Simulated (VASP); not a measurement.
A 71-atom supercell of GaN (wurtzite) holds Mg on the Ga site with a neighbouring N vacancy in charge state +1. It is relaxed twice with PBE, for total moments of 1 and 3 μB. The energies are from HSE06 single points at these PBE geometries, with the moment held at the same value. Level of theory: HSE06 screened hybrid, VASP's PBE PAW potentials (set 64) (plane waves; VASP 6.6.1). Numerical set-up: PREC = Normal, LREAL = Auto, ISYM = 0, NELECT = 281.0, EDIFF = 1E-5, 400 eV cut-off, 1×1×1 Γ-centred mesh, Gaussian smearing of 0.050 eV, potentials Ga N Mg.

The cell is charged, with a uniform compensating background. The supercell is sampled at Γ alone, which is coarse: total energies, pressure and levels can be off, energies of defects by several tenths of an eV.

Task: Which spin state lies lower, and by how much?

Result: The state with 1 μB lies lower, by 2.96 eV.

The cell is a supercell with a defect, built from GaN (wurtzite). The cell's shape comes from a PBE relaxation.
